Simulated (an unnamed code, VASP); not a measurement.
# Cross-check of B6H10N6O5 between VASP and the unnamed code

Aim: how closely do two programs agree when they are given the same cell, functional and k mesh? The cell is taken from a series of runs on this material, whose earlier steps may have relaxed, scaled, displaced or heated it; both programs get it as it stands.

Calculated with the unnamed code; plane waves, with VASP 6.6.1 beside it; PBEsol.

## 1. The starting structure

The cell holds 135 atoms: 30 B, 30 N, 25 O and 50 H. Its edges and angles: a = 12.500 Å, b = 12.990 Å, c = 16.320 Å, α = 90.0°, β = 90.0°, γ = 90.0°. It derives from BN (1 layer(s) of h-BN, 5 x 3 rectangular cells, a = 2.5 A). Vacuum lies along c.

## 2. VASP: single point, PBEsol

With cell and atoms fixed, the geometry can't cause a difference; cores, projectors, grids and the points listed under the comparison can.

Lines of VASP's logs that name or quote its potential files are left out.

Contents of INCAR:

```
SYSTEM = B6H10N6O5
PREC = Accurate
ENCUT = 520
EDIFF = 1E-06
NELM = 120
ISMEAR = -1
SIGMA = 0.025
LREAL = Auto
ALGO = Normal
GGA = PS
NBANDS = 314
LORBIT = 11
LWAVE = .FALSE.
LCHARG = .FALSE.
ISIF = 2
LASPH = .TRUE.
GGA_COMPAT = .FALSE.
EFERMI = MIDGAP
```

Contents of POSCAR:

```
B6H10N6O5
1.0
   12.5000000000      0.0000000000      0.0000000000
    0.0000000000     12.9903800000      0.0000000000
    0.0000000000      0.0000000000     16.3195100000
B N O H
30 30 25 50
Direct
    0.0000000000      0.0000000000      0.0000000000
    0.1000000000      0.1666700000      0.0000000000
    0.0000000000      0.3333300000      0.0000000000
    0.1000000000      0.5000000000      0.0000000000
    0.0000000000      0.6666700000      0.0000000000
    0.1000000000      0.8333300000      0.0000000000
    0.2000000000      0.0000000000      0.0000000000
    0.3000000000      0.1666700000      0.0000000000
    0.2000000000      0.3333300000      0.0000000000
    0.3000000000      0.5000000000      0.0000000000
    0.2000000000      0.6666700000      0.0000000000
    0.3000000000      0.8333300000      0.0000000000
    0.4000000000      0.0000000000      0.0000000000
    0.5000000000      0.1666700000      0.0000000000
    0.4000000000      0.3333300000      0.0000000000
    0.5000000000      0.5000000000      0.0000000000
    0.4000000000      0.6666700000      0.0000000000
    0.5000000000      0.8333300000      0.0000000000
    0.6000000000      0.0000000000      0.0000000000
    0.7000000000      0.1666700000      0.0000000000
    0.6000000000      0.3333300000      0.0000000000
    0.7000000000      0.5000000000      0.0000000000
    0.6000000000      0.6666700000      0.0000000000
    0.7000000000      0.8333300000      0.0000000000
    0.8000000000      0.0000000000      0.0000000000
    0.9000000000      0.1666700000      0.0000000000
    0.8000000000      0.3333300000      0.0000000000
    0.9000000000      0.5000000000      0.0000000000
    0.8000000000      0.6666700000      0.0000000000
    0.9000000000      0.8333300000      0.0000000000
[... 99 atom lines left out ...]
    0.2868200000      0.3090800000      0.3989000000
    0.4148000000      0.3267600000      0.3845800000
    0.9201400000      0.2548500000      0.3753000000
    0.0305800000      0.1890600000      0.3645900000
    0.3978400000      0.6012500000      0.4186200000
    0.4277400000      0.7226500000      0.4063700000
```

Contents of KPOINTS:

```
Automatic mesh
0
Gamma
1 1 1
0 0 0
```

PAW data sets: B, N, O and H (PBE family, release 64).

Launch:

```sh
$ export OMP_NUM_THREADS=3
$ mpirun -np 1 vasp_gam
```

Numbers of over 12 decimals in the logs are rounded to 6 here.

The log of the run:

```text
[banner, memory and clock lines left out]
running    1 mpi-ranks, on    1 nodes
[...]
Offloading initialized ...    1 GPUs detected
[...]
|                                                                             |
|               ----> ADVICE to this user running VASP <----                  |
|                                                                             |
|     You enforced a specific xc type in the INCAR file but a different       |
|     [... a line on the potential file left out ...]
|     I HOPE YOU KNOW WHAT YOU ARE DOING!                                     |
|                                                                             |

 LDA part: xc-table for (Slater+PW92), standard interpolation
 POSCAR, INCAR and KPOINTS ok, starting setup
[...]
entering main loop
       N       E                     dE             d eps       ncg     rms          rms(c)
DAV:   1     0.440092479508E+04    0.44009E+04   -0.21214E+05   660   0.123E+03
DAV:   2    -0.297886582386E+03   -0.46988E+04   -0.44834E+04   886   0.301E+02
DAV:   3    -0.986980989872E+03   -0.68909E+03   -0.68362E+03   768   0.126E+02
DAV:   4    -0.100852153940E+04   -0.21541E+02   -0.21465E+02   768   0.259E+01
[...]
DAV:  23    -0.915626776584E+03   -0.14817E-04   -0.16725E-06   576   0.187E-03    0.725E-04
DAV:  24    -0.915626780304E+03   -0.37193E-05   -0.49754E-07   488   0.111E-03    0.800E-04
DAV:  25    -0.915626780938E+03   -0.63477E-06   -0.14233E-07   512   0.770E-04
   1 F= -.91562678E+03 E0= -.91562678E+03  d E =0.000000E+00
```

Parts of OUTCAR (step 2):

```text
  FREE ENERGIE OF THE ION-ELECTRON SYSTEM (eV)
  ---------------------------------------------------
  free  energy   TOTEN  =      -915.6267809384 eV

  energy  without entropy=     -915.6267809384  energy(sigma->0) =     -915.62678094
```

## 3. The unnamed code: single point, PBEsol

The unnamed code runs on its default PAW (the set named soft_2) files.

The same cell, functional, mesh and smearing now go to the unnamed code, which takes its cutoff from its data sets.

Contents of input.yaml:

```yaml
crystal:
  lattice:
    - [12.5, 0.0, 0.0]
    - [0.0, 12.99038, 0.0]
    - [0.0, 0.0, 16.31951]
  atoms:
    - { symbol: B, position: [0.0, 0.0, 0.0] }
    - { symbol: "N", position: [0.1, 0.05556, 0.0] }
    - { symbol: B, position: [0.1, 0.16667, 0.0] }
    - { symbol: "N", position: [0.0, 0.22223, 0.0] }
    - { symbol: B, position: [0.0, 0.33333, 0.0] }
    - { symbol: "N", position: [0.1, 0.38889, 0.0] }
    - { symbol: B, position: [0.1, 0.5, 0.0] }
    - { symbol: "N", position: [0.0, 0.55556, 0.0] }
    - { symbol: B, position: [0.0, 0.66667, 0.0] }
    - { symbol: "N", position: [0.1, 0.72222, 0.0] }
    - { symbol: B, position: [0.1, 0.83333, 0.0] }
    - { symbol: "N", position: [0.0, 0.88889, 0.0] }
    - { symbol: B, position: [0.2, 0.0, 0.0] }
    - { symbol: "N", position: [0.3, 0.05556, 0.0] }
    - { symbol: B, position: [0.3, 0.16667, 0.0] }
    - { symbol: "N", position: [0.2, 0.22223, 0.0] }
    - { symbol: B, position: [0.2, 0.33333, 0.0] }
    - { symbol: "N", position: [0.3, 0.38889, 0.0] }
    - { symbol: B, position: [0.3, 0.5, 0.0] }
    - { symbol: "N", position: [0.2, 0.55556, 0.0] }
    - { symbol: B, position: [0.2, 0.66667, 0.0] }
    - { symbol: "N", position: [0.3, 0.72222, 0.0] }
    - { symbol: B, position: [0.3, 0.83333, 0.0] }
    - { symbol: "N", position: [0.2, 0.88889, 0.0] }
    - { symbol: B, position: [0.4, 0.0, 0.0] }
    - { symbol: "N", position: [0.5, 0.05556, 0.0] }
    - { symbol: B, position: [0.5, 0.16667, 0.0] }
    - { symbol: "N", position: [0.4, 0.22223, 0.0] }
    - { symbol: B, position: [0.4, 0.33333, 0.0] }
    - { symbol: "N", position: [0.5, 0.38889, 0.0] }
    - { symbol: B, position: [0.5, 0.5, 0.0] }
    - { symbol: "N", position: [0.4, 0.55556, 0.0] }
    - { symbol: B, position: [0.4, 0.66667, 0.0] }
    - { symbol: "N", position: [0.5, 0.72222, 0.0] }
    - { symbol: B, position: [0.5, 0.83333, 0.0] }
    - { symbol: "N", position: [0.4, 0.88889, 0.0] }
    - { symbol: B, position: [0.6, 0.0, 0.0] }
    - { symbol: "N", position: [0.7, 0.05556, 0.0] }
    - { symbol: B, position: [0.7, 0.16667, 0.0] }
    - { symbol: "N", position: [0.6, 0.22223, 0.0] }
    - { symbol: B, position: [0.6, 0.33333, 0.0] }
    - { symbol: "N", position: [0.7, 0.38889, 0.0] }
    - { symbol: B, position: [0.7, 0.5, 0.0] }
    - { symbol: "N", position: [0.6, 0.55556, 0.0] }
    - { symbol: B, position: [0.6, 0.66667, 0.0] }
    - { symbol: "N", position: [0.7, 0.72222, 0.0] }
    - { symbol: B, position: [0.7, 0.83333, 0.0] }
    - { symbol: "N", position: [0.6, 0.88889, 0.0] }
    - { symbol: B, position: [0.8, 0.0, 0.0] }
    - { symbol: "N", position: [0.9, 0.05556, 0.0] }
    - { symbol: B, position: [0.9, 0.16667, 0.0] }
    - { symbol: "N", position: [0.8, 0.22223, 0.0] }
    - { symbol: B, position: [0.8, 0.33333, 0.0] }
    - { symbol: "N", position: [0.9, 0.38889, 0.0] }
    - { symbol: B, position: [0.9, 0.5, 0.0] }
    - { symbol: "N", position: [0.8, 0.55556, 0.0] }
    - { symbol: B, position: [0.8, 0.66667, 0.0] }
    - { symbol: "N", position: [0.9, 0.72222, 0.0] }
    - { symbol: B, position: [0.9, 0.83333, 0.0] }
    - { symbol: "N", position: [0.8, 0.88889, 0.0] }
    - { symbol: O, position: [0.92195, 0.91637, 0.41811] }
    - { symbol: H, position: [0.99062, 0.95496, 0.41144] }
    - { symbol: H, position: [0.86097, 0.96615, 0.41983] }
    - { symbol: O, position: [0.71163, 0.48317, 0.60753] }
    - { symbol: H, position: [0.66134, 0.53904, 0.59041] }
    - { symbol: H, position: [0.69271, 0.45934, 0.66396] }
    - { symbol: O, position: [0.67644, 0.56708, 0.37628] }
    - { symbol: H, position: [0.71213, 0.5935, 0.32563] }
    - { symbol: H, position: [0.60724, 0.60423, 0.38466] }
    - { symbol: O, position: [0.62213, 0.84116, 0.59918] }
    - { symbol: H, position: [0.59473, 0.89284, 0.63946] }
    - { symbol: H, position: [0.7018, 0.84648, 0.59557] }
    - { symbol: O, position: [0.06902, 0.15884, 0.55963] }
    - { symbol: H, position: [0.05492, 0.22756, 0.53422] }
    - { symbol: H, position: [0.05004, 0.16121, 0.61913] }
    - { symbol: O, position: [0.18918, 0.75668, 0.51291] }
    - { symbol: H, position: [0.25882, 0.74948, 0.48329] }
    - { symbol: H, position: [0.1794, 0.82986, 0.5304] }
    - { symbol: O, position: [0.28394, 0.52198, 0.43628] }
    - { symbol: H, position: [0.24964, 0.56988, 0.47641] }
    - { symbol: H, position: [0.22757, 0.47952, 0.40893] }
    - { symbol: O, position: [0.91703, 0.57284, 0.41595] }
    - { symbol: H, position: [0.90055, 0.6405, 0.38958] }
    - { symbol: H, position: [0.84886, 0.53889, 0.43322] }
    - { symbol: O, position: [0.11022, 0.04746, 0.40513] }
    - { symbol: H, position: [0.18588, 0.05679, 0.38664] }
    - { symbol: H, position: [0.10287, 0.07186, 0.46297] }
    - { symbol: O, position: [0.09486, 0.43128, 0.39879] }
    - { symbol: H, position: [0.05487, 0.36622, 0.3872] }
    - { symbol: H, position: [0.04437, 0.49094, 0.39682] }
    - { symbol: O, position: [0.03621, 0.35562, 0.54896] }
    - { symbol: H, position: [0.07782, 0.38376, 0.50167] }
    - { symbol: H, position: [0.05922, 0.39076, 0.60055] }
    - { symbol: O, position: [0.99041, 0.65249, 0.55705] }
    - { symbol: H, position: [0.95086, 0.6253, 0.50838] }
    - { symbol: H, position: [0.05996, 0.68289, 0.53885] }
    - { symbol: O, position: [0.57209, 0.63616, 0.58302] }
    - { symbol: H, position: [0.52684, 0.64047, 0.5326] }
    - { symbol: H, position: [0.6015, 0.70582, 0.59614] }
    - { symbol: O, position: [0.35443, 0.84512, 0.41109] }
    - { symbol: H, position: [0.42944, 0.8641, 0.42612] }
    - { symbol: H, position: [0.32162, 0.90202, 0.37836] }
    - { symbol: O, position: [0.54721, 0.89685, 0.4564] }
    - { symbol: H, position: [0.5631, 0.85525, 0.50649] }
    - { symbol: H, position: [0.60651, 0.9471, 0.44682] }
    - { symbol: O, position: [0.80166, 0.75728, 0.38672] }
    - { symbol: H, position: [0.75431, 0.77864, 0.34035] }
    - { symbol: H, position: [0.86098, 0.80831, 0.39306] }
    - { symbol: O, position: [0.83218, 0.38099, 0.4974] }
    - { symbol: H, position: [0.79834, 0.42498, 0.54049] }
    - { symbol: H, position: [0.91095, 0.37659, 0.50749] }
    - { symbol: O, position: [0.7602, 0.25306, 0.38612] }
    - { symbol: H, position: [0.68879, 0.2836, 0.37302] }
    - { symbol: H, position: [0.79666, 0.29606, 0.42859] }
    - { symbol: O, position: [0.85006, 0.84181, 0.58424] }
    - { symbol: H, position: [0.89241, 0.77766, 0.59401] }
    - { symbol: H, position: [0.89073, 0.88845, 0.54675] }
    - { symbol: O, position: [0.73888, 0.04107, 0.38106] }
    - { symbol: H, position: [0.75922, 0.02516, 0.32317] }
    - { symbol: H, position: [0.74372, 0.117, 0.39045] }
    - { symbol: O, position: [0.52784, 0.39512, 0.41302] }
    - { symbol: H, position: [0.50944, 0.43225, 0.46481] }
    - { symbol: H, position: [0.57321, 0.44043, 0.37772] }
    - { symbol: O, position: [0.3382, 0.0626, 0.3823] }
    - { symbol: H, position: [0.34727, 0.1366, 0.36692] }
    - { symbol: H, position: [0.38423, 0.04658, 0.43077] }
    - { symbol: O, position: [0.35312, 0.2796, 0.37391] }
    - { symbol: H, position: [0.28682, 0.30908, 0.3989] }
    - { symbol: H, position: [0.4148, 0.32676, 0.38458] }
    - { symbol: O, position: [0.99985, 0.25741, 0.38012] }
    - { symbol: H, position: [0.92014, 0.25485, 0.3753] }
    - { symbol: H, position: [0.03058, 0.18906, 0.36459] }
    - { symbol: O, position: [0.45766, 0.65223, 0.41575] }
    - { symbol: H, position: [0.39784, 0.60125, 0.41862] }
    - { symbol: H, position: [0.42774, 0.72265, 0.40637] }
kpoints:
  mp_grid: { grid: [1, 1, 1] }
hamiltonian:
  xc: pbesol
scf:
  occupations: { method: fermi_dirac, width: 0.025 }
output:
  forces: true
  eigenvalues: true
```

Launch:

```sh
$ dft run input.yaml --threads 4 --pin off --max-ram 8192MiB --backend cpu --events-out ev --progress --plain --runs-dir out
```

The log of the run:

```text
Engine: dft, x86_64-unknown-linux-gnu
Pseudopotentials: kind: paw
Pseudopotential: B, paw, valence charge 3, recommended cutoff 420 eV (normal), B.paw
Pseudopotential: N, paw, valence charge 5, recommended cutoff 420 eV (normal), N.paw
Pseudopotential: O, paw, valence charge 6, recommended cutoff 420 eV (normal), O.paw
Pseudopotential: H, paw, valence charge 1, recommended cutoff 420 eV (normal), H.paw
Functional definition: PBEsol
  exchange = pbesol_x
  correlation = pbesol_c
Crystal: 135 atoms, lattice volume = 2649.958 Å³
Basis set: ecut = 420 eV, 51841 PW (Γ), exchange–correlation on 180×180×240 points (8 copies of the dense FFT grid, shifted against one another)
Bands: 355, of which v1, the nominal top of the filled ones, is band 220 counted from 1 (219 counted from 0)
Symmetry: 1 space group operations
Space group: P1 (ITA 1), of the structure as read, at distance tolerance 1.4e-4 Å
k-points: 1
Non-local potential: B, projectors of the file, l = 0: 2, l = 1: 2, l = 2: 1
Non-local potential: N, projectors of the file, l = 0: 2, l = 1: 2, l = 2: 1
Non-local potential: O, projectors of the file, l = 0: 2, l = 1: 2, l = 2: 1
Non-local potential: H, projectors of the file, l = 0: 2, l = 1: 1
PAW form: soft (Blöchl's): semilocal exchange-correlation on the pseudo side does not see the compensation charge
PAW frozen core: B, regenerated for the run's functional, and the local potential with it (the file was generated under x = pbe(κ = 0.804, μ = 0.219515), c = pbe(β = 0.066725))
PAW frozen core: N, regenerated for the run's functional, and the local potential with it (the file was generated under x = pbe(κ = 0.804, μ = 0.219515), c = pbe(β = 0.066725))
PAW frozen core: O, regenerated for the run's functional, and the local potential with it (the file was generated under x = pbe(κ = 0.804, μ = 0.219515), c = pbe(β = 0.066725))
PAW one-centre angular grid: B, 110 points (default); XC on 64 Gauss nodes
PAW one-centre angular grid: N, 110 points (default); XC on 64 Gauss nodes
PAW one-centre angular grid: O, 110 points (default); XC on 64 Gauss nodes
PAW one-centre angular grid: H, 110 points (default); XC on 64 Gauss nodes
Initial density: superposition of atomic densities (neutral atoms: chi_scale 0, normalization atom), corrected by the library's trained network
Initial wavefunctions: pseudopotential atomic-orbital guess
Functional: x = pbesol(κ = 0.804, μ = 0.123457), c = pbesol(β = 0.046)
SCF iter   1: F=—  HF=-30825.801740 eV  |F-HF|=—  |Δ(HF+E_count)|=         —  Δρ=5.05e-3  dr2=5.67e-1  ethr=1.77e-3  ⟨swp⟩=6.0  Hψ=1572  notcnv=0  defer=92
preconditioner: auto → Resta (q_TF=auto, 2.023 Å⁻¹)  ε∞=2.0  [insulator: Δε(μ)=3.743 eV  Ē_g=15.292 eV  σ=0.025 eV  W_gap=1.00  n_scr=362 (ndim 8)  ℏωp=15.1 eV  f_vac=0.542  D(μ)=0.00/eV (n_scr^D=0)  ε∞_Penn≈2.0  vacuum switching on, ρ_ref=1.7e-2 e/Å³]
SCF iter   2: F=—  HF=-30825.689214 eV  |F-HF|=—  |Δ(HF+E_count)|=   1.13e-1  Δρ=1.61e-3  dr2=5.49e-2  ethr=1.29e-4  ⟨swp⟩=2.0  Hψ=597  notcnv=0  defer=131
SCF iter   3: F=—  HF=-30825.690356 eV  |F-HF|=—  |Δ(HF+E_count)|=   1.14e-3  Δρ=7.36e-4  dr2=1.07e-2  ethr=1.25e-5  ⟨swp⟩=5.0  Hψ=450  notcnv=0  defer=31
automatic band count: iteration 3 solves 255 bands in place of 355: the levels show a gap, and the empty bands left out lie too high to hold charge; the band table lists the bands solved (type scf.n_extra_bands for more)
SCF iter   4: F=—  HF=-30825.693685 eV  |F-HF|=—  |Δ(HF+E_count)|=   3.33e-3  Δρ=1.91e-4  dr2=7.02e-4  ethr=2.43e-6  ⟨swp⟩=5.0  Hψ=749  notcnv=0  defer=28
SCF iter   5: F=—  HF=-30825.693736 eV  |F-HF|=—  |Δ(HF+E_count)|=   5.10e-5  Δρ=6.26e-5  dr2=6.80e-5  ethr=1.60e-7  ⟨swp⟩=3.0  Hψ=455  notcnv=0  defer=28
SCF iter   6: F=—  HF=-30825.696057 eV  |F-HF|=—  |Δ(HF+E_count)|=   2.32e-3  Δρ=1.73e-5  dr2=5.61e-6  ethr=1.55e-8  ⟨swp⟩=3.0  Hψ=439  notcnv=0  defer=28
SCF iter   7: F=—  HF=-30825.696061 eV  |F-HF|=—  |Δ(HF+E_count)|=   3.99e-6  Δρ=7.32e-6  dr2=1.04e-6  ethr=1.27e-9  ⟨swp⟩=3.0  Hψ=448  notcnv=0  defer=28
SCF iter   8: F=-30825.696061 eV  HF=-30825.696061 eV  |F-HF|=4.56e-8  |Δ(HF+E_count)|=   1.73e-7  Δρ=1.45e-6  dr2=3.58e-8  ethr=2.27e-11  ⟨swp⟩=13.0  Hψ=1430  notcnv=0
SCF 1 converged in 8 iterations: F = -30825.696061 eV  dr2 = 3.58e-8
  greatest PAW one-centre occupation: 0.864 electrons in one spin orbital (limit 2), on the O atom at site 105 (counted from 0), in its partial waves of l = 0
SCF converged after 8 iterations
Free energy (F): -30825.696061 eV
Harris-Foulkes:  -30825.696061 eV  (|F-HF|=4.56e-8)
Internal energy: -30825.696061 eV  (E = F + TS)
E sigma→0 (E₀):  -30825.696061 eV
Fermi energy:    -0.718004 eV
--- Per-component energies (eV) ---
  E_band       = -4392.361570
  E_kinetic    = 10506.952082
  E_local      = -61974.930597  (includes V_loc(G=0)·N_el)
  E_nonlocal   = 3034.307518
[...]
atom  19  B     -0.01194627     0.02769759     0.01441960
  atom  20  N     -0.00469695    -0.02789196    -0.01031650
  atom  21  B      0.00179040     0.00987658     0.00449696
  atom  22  N      0.01304226    -0.00663535    -0.00693100
  atom  23  B     -0.01463673    -0.00291666     0.00930193
  atom  24  N     -0.00313461    -0.00635940    -0.00663713
  atom  25  B     -0.02520372     0.01127875     0.01787845
  atom  26  N      0.02796918    -0.02654103    -0.01499109
  atom  27  B     -0.03298699     0.03370392     0.01412585
  atom  28  N      0.01882011    -0.03879314    -0.01981932
  atom  29  B     -0.02650138     0.03532234     0.01911901
  atom  30  N      0.02792088    -0.03066582    -0.01131974
  atom  31  B     -0.03934550     0.02959217     0.00554577
  atom  32  N      0.02431240    -0.02397095    -0.00764011
  atom  33  B     -0.03148239     0.00724752     0.00555049
  atom  34  N      0.03049905    -0.00535459     0.00006304
  atom  35  B     -0.03859690     0.00329344     0.00702007
  atom  36  N      0.02514711    -0.01026353    -0.01392181
  atom  37  B     -0.03004370     0.02381492     0.00386868
  atom  38  N      0.00684072    -0.02591730     0.00782767
  atom  39  B     -0.00959591     0.04378798     0.00072552
  atom  40  N      0.02166812    -0.03810117    -0.00813002
  atom  41  B     -0.02736728     0.04150505     0.00896059
  atom  42  N      0.00526336    -0.02981027    -0.00714523
[...]
atom 128  H      1.34994503    -0.28957915    -0.49058289
  atom 129  H     -0.27881514     0.01526561     0.12421874
  atom 130  O     -0.58031235    -0.74409033    -0.22157122
  atom 131  H      0.88773852    -0.23790646    -0.25113899
  atom 132  H     -0.41522917     0.55439891     0.39075871
  atom 133  O      0.27368297     0.02474422     0.37876800
  atom 134  H      0.01291220     0.39276214    -0.32683511
  atom 135  H     -0.18696981    -0.80206872    -0.13182119
  max |Σ_I F_I| component: 9.91e-5 eV/Å
--- Band table (eV) ---
  k-point 0: bands = [... 216 lower, -3.0214, -2.8764, -2.8017, -2.8016, 1.3477, 2.1189, 2.1285, 2.1722, ... 31 higher]
```

Wall time 9.7 s (4 threads of Intel Xeon 6975P-C (Granite Rapids), shared host); peak memory 3 GiB.

(Continued in part 2 of 2.)

[Lines on the potential files, build, host, timing and source positions are cut from VASP's logs without a mark.]

[Logs are printed without paths, hosts, clocks, repeated set-up lines and the standing remarks that a program may print on its own settings, such as how far it seeks lower states.]

[Hosts, paths, dates, database ids (printed as entryN), source tags and the programs' standing remarks are cut or masked in the printed files.]

[VASP runs that did not converge can be left out without a line of their own.]
